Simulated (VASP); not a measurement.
Given:

```xyz
3
Lattice="0.0000 3.0938 3.0938 3.0938 0.0000 3.0938 3.0938 3.0938 0.0000" Properties=species:S:1:pos:R:3 pbc="T T T"
Mg     1.5469     1.5469     1.5469
Mg     4.6407     4.6407     4.6407
Ge     0.0000     0.0000     0.0000
```

Level of theory: PBE GGA with D3 dispersion (Becke-Johnson damping), VASP's PBE PAW potentials (set 64) (plane waves; VASP 6.6.1). Run with 520 eV cut-off, 6×6×6 Γ-centred mesh, Gaussian smearing of 0.050 eV, potentials Mg Ge_d.

Q: Give the stress tensor in GPa (positive for a compressed cell).

A: 
```
3.90  0.00  0.00
0.00  3.90  0.00
0.00  0.00  3.90
```
The pressure is its mean diagonal, 3.90 GPa.

The compound is Mg2Ge in the antifluorite structure. This cell is one point of a volume scan, at 0.94 of the reference volume.
